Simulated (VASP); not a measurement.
Level of theory: PBEsol GGA, VASP's PBE PAW potentials (set 64) (plane waves; VASP).

A VASP calculation is set up with these files.

**POSCAR**
```
TbTe
1
    0.0000000000     3.0442716677     3.0442716677
    3.0442716677     0.0000000000     3.0442716677
    3.0442716677     3.0442716677     0.0000000000
Tb Te
1 1
Direct
  0.0000000000   0.0000000000   0.0000000000
  0.5000000000   0.5000000000   0.5000000000
```

### INCAR
```
SYSTEM = TbTe
PREC = Accurate; ENCUT = 400; LREAL = .False.
LASPH = .True.; ICHARG = 11
EDIFF = 1E-7; NELM = 100; ALGO = Normal
LMAXMIX = 6
ISMEAR = 0; SIGMA = 0.05
GGA = PS
LWAVE = .False.; LCHARG = .False.; LORBIT = 11
```

KPOINTS:
```
k-points along high-symmetry lines
15
Line-mode
Reciprocal
  0.000000   0.000000   0.000000 ! GAMMA
  0.500000   0.000000   0.500000 ! X

  0.500000   0.000000   0.500000 ! X
  0.625000   0.250000   0.625000 ! U

  0.375000   0.375000   0.750000 ! K
  0.000000   0.000000   0.000000 ! GAMMA

  0.000000   0.000000   0.000000 ! GAMMA
  0.500000   0.500000   0.500000 ! L

  0.500000   0.500000   0.500000 ! L
  0.500000   0.250000   0.750000 ! W

  0.500000   0.250000   0.750000 ! W
  0.500000   0.000000   0.500000 ! X
```

POTCAR, in this order: Tb_3 Te (PBE.64 set). Program: vasp_std. Read from the step before: CHGCAR.

Output of the run:

File OUTCAR:
```
 ion  position               nearest neighbor table
   1  0.000  0.000  0.000-   2 3.04   2 3.04   2 3.04   2 3.04   2 3.04   2 3.04
   2  0.500  0.500  0.500-   1 3.04   1 3.04   1 3.04   1 3.04   1 3.04   1 3.04
  LATTYP: Found a face centered cubic cell.
 ALAT       =     6.0885433354
 Subroutine PRICEL returns:
 Original cell was already a primitive cell.
 Subroutine GETGRP returns: Found 48 space group operations
The static configuration has the point symmetry O_h .
The dynamic configuration has the point symmetry O_h .
 Subroutine INISYM returns: Found 48 space group operations
   k-points           NKPTS =     90   k-points in BZ     NKDIM =     90   number of bands    NBANDS=     11
   number of dos      NEDOS =    301   number of ions     NIONS =      2
   total plane-waves  NPLWV =  21952
   dimension x,y,z NGX =    28 NGY =   28 NGZ =   28
   dimension x,y,z NGXF=    56 NGYF=   56 NGZF=   56
   ions per type =               1   1
   PREC   = accura    normal or accurate (medium, high low for compatibility)
   ISTART =      0    job   : 0-new  1-cont  2-samecut
   ICHARG =     11    charge: 1-file 2-atom 10-const
   ISPIN  =      1    spin polarized calculation?
   LNONCOLLINEAR =      F non collinear calculations
   LSORBIT =      F    spin-orbit coupling
   INIWAV =      1    electr: 0-lowe 1-rand  2-diag
   ENCUT  =  400.0 eV  29.40 Ry    5.42 a.u.   7.02  7.02  7.02*2*pi/ulx,y,z
...
```

File OSZICAR:
```
       N       E                     dE             d eps       ncg     rms          rms(c)
DAV:   1     0.375333704825E+02    0.37533E+02   -0.55926E+03  1980   0.905E+02
DAV:   2    -0.726547332454E+01   -0.44799E+02   -0.41893E+02  2324   0.193E+02
DAV:   3    -0.974153770611E+01   -0.24761E+01   -0.24005E+01  2656   0.328E+01
DAV:   4    -0.979882725299E+01   -0.57290E-01   -0.55920E-01  2649   0.523E+00
DAV:   5    -0.980119643638E+01   -0.23692E-02   -0.20322E-02  2672   0.715E-01
DAV:   6    -0.980129306980E+01   -0.96633E-04   -0.95254E-04  2784   0.987E-02
DAV:   7    -0.980130057436E+01   -0.75046E-05   -0.74979E-05  2771   0.133E-02
DAV:   8    -0.980130100493E+01   -0.43057E-06   -0.42998E-06  2305   0.243E-03
DAV:   9    -0.980130103089E+01   -0.25957E-07   -0.26249E-07  1738   0.533E-04
   1 F= -.98013010E+01 E0= -.97992554E+01  d E =-.409135E-02
```

OUTCAR:
```
 val. band max:        6.5265716128   @ k =   0.0357   0.0000   0.0357

 cond. band min:       6.5612817215   @ k =   0.0000   0.0000   0.0000



 k-point     1 :       0.0000    0.0000    0.0000
  band No.  band energies     occupation
      1     -16.7694      2.00000
      2     -16.7694      2.00000
      3     -16.7694      2.00000
      4      -6.4379      2.00000
      5       4.7477      2.00000
      6       4.7477      2.00000
      7       4.7477      2.00000
      8       6.5613      0.94583
      9       6.5613      0.94583
     10       6.5613      0.94583
     11       7.2478      0.00000

 k-point     2 :       0.0357    0.0000    0.0357
  band No.  band energies     occupation
      1     -16.7714      2.00000
      2     -16.7701      2.00000
      3     -16.7701      2.00000
      4      -6.4206      2.00000
      5       4.5287      2.00000
      6       4.6961      2.00000
      7       4.6961      2.00000
      8       6.5266      1.63918
      9       6.6481      0.01165
     10       6.6481      0.01165
     11       7.2583      0.00000

 k-point     3 :       0.0714    0.0000    0.0714
  band No.  band energies     occupation
      1     -16.7773      2.00000
      2     -16.7720      2.00000
      3     -16.7720      2.00000
      4      -6.3700      2.00000
      5       4.0397      2.00000
      6       4.5670      2.00000
      7       4.5670      2.00000
      8       6.4282      1.99978
      9       6.8815      0.00000
     10       6.8815      0.00000
     11       7.2896      0.00000

 k-point     4 :       0.1071    0.0000    0.1071
  band No.  band energies     occupation
      1     -16.7865      2.00000
      2     -16.7751      2.00000
      3     -16.7751      2.00000
      4      -6.2903      2.00000
      5       3.4845      2.00000
      6       4.4057      2.00000
      7       4.4057      2.00000
      8       6.2804      2.00000
      9       7.2121      0.00000
     10       7.2121      0.00000
...
```

The 4f electrons are frozen in the core of the lanthanide potential, so 4f levels, which can set the real gap, and their magnetism are missing. The density is held fixed in this step, so its total energy and stress have no physical meaning. Unless said otherwise, spin-orbit coupling is left out, though it shifts the bands of the heavy elements here.

The structure comes from a computed database's TbTe entry (Fm-3m); how it stands against other phases isn't given here. It was relaxed first. The electron count is odd and the run is not spin-polarised, which forces a metal.
